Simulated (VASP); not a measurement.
Consider the following.

```
CsInBr3
1.0
    5.63253     0.00000     0.00000
    0.00000     5.63253     0.00000
    0.00000     0.00000     5.63077
Cs In Br
1 1 3
Direct
  0.50000   0.50000   0.00661
  0.00000   0.00000   0.51409
  0.00000   0.50000   0.51352
  0.50000   0.00000   0.51352
  0.00000   0.00000   0.01396
```

These are PBEsol GGA, VASP's PBE PAW potentials (set 64) (plane waves; VASP) values and carry that method's errors. Run with 400 eV cut-off, 6×6×6 Γ-centred mesh, tetrahedra with Blöchl corrections, potentials Cs_sv In_d Br.

The cores are frozen, which limits the accuracy of field gradients.

Give the principal components of the electric field gradient (V/Å²) and the asymmetry η at each nucleus.

```
atom     Vxx     Vyy    Vzz     η
----  ------  ------  -----  ----
Cs1      0.0     0.0    0.0     -
In2      0.1     0.1   -0.3     -
Br3   -149.0  -148.8  297.9  0.00
Br4   -149.0  -148.8  297.9  0.00
Br5   -149.2  -149.2  298.4  0.00
```

The structure comes from a computed database's CsInBr3 entry (P4mm); how it stands against other phases isn't given here. It was relaxed first.
